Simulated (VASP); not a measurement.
Energy against volume of Mg₂Si (antifluorite). Level of theory: optB88-vdW, VASP's PBE PAW potentials (set 64) (plane waves; VASP). Run with 520 eV cut-off, 6×6×6 Γ-centred mesh, Gaussian smearing of 0.050 eV, potentials Mg Si.

```csv
V (Å³/atom),E (eV/atom)
20.608,-1.55147
21.246,-1.55483
21.883,-1.55155
22.521,-1.54259
```

Task: Fit these four points and predict the energy of the run at 19.971 Å³/atom.

Result: A cubic in V^(−2/3), the third-order Birch-Murnaghan form, passes through the four points with V0 = 21.23 Å³/atom and B0 = 56 GPa, and gives -1.5403 eV/atom there. The run gave -1.5404 eV/atom, -0.0 meV/atom from the fit; all five points give B0 = 56 GPa.

The compound is Mg2Si in the antifluorite structure. It was relaxed first.
